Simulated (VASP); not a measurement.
```xyz
3
Lattice="0.0000 2.5995 2.5053 2.5689 0.0000 2.5053 2.5689 2.5995 0.0000" Properties=species:S:1:pos:R:3 pbc="T T T"
Hf     0.0000     0.0000     0.0000
O      1.2844     1.2997     1.2526
O      3.9298     3.8992     3.7579
```

The base run (VASP): PBE GGA, plane waves, VASP's PBE PAW potentials (set 64). Run with 520 eV cut-off, 7×7×7 Γ-centred mesh, Gaussian smearing of 0.050 eV, potentials Hf_pv O.

One setting is varied; ΔE counts from the base run. The base run took about 20 core-seconds. Times come from single runs on busy shared machines, so they are rough: good to a factor of about 2.

The base run's pressure lies +0.26 GPa from that at 700 eV, a difference due to the cut-off.

```tsv
setting	cost over the base run	electronic steps	ΔE (meV/atom)	pressure (GPa)
KPOINTS 2×2×2 Monkhorst-Pack mesh	about 1/6	13	-23.8	-6.03
KPOINTS 5×5×5 Monkhorst-Pack mesh	about 1/2	13	0.0	-5.53
KPOINTS 4×4×4 Monkhorst-Pack mesh	within a factor of 2	13	-0.2	-5.53
base run	reference	13	0.0	-5.52
KPOINTS 6×6×6 Monkhorst-Pack mesh	within about a factor of 2	13	0.0	-5.53
```

Left out are runs that failed, have no time on record or changed the cell.

The compound is HfO2 in the fluorite structure, the high-temperature cubic form, which is unstable at 0 K; the monoclinic form is the stable one. The cell was not relaxed at this level, it is distorted from the ideal structure.
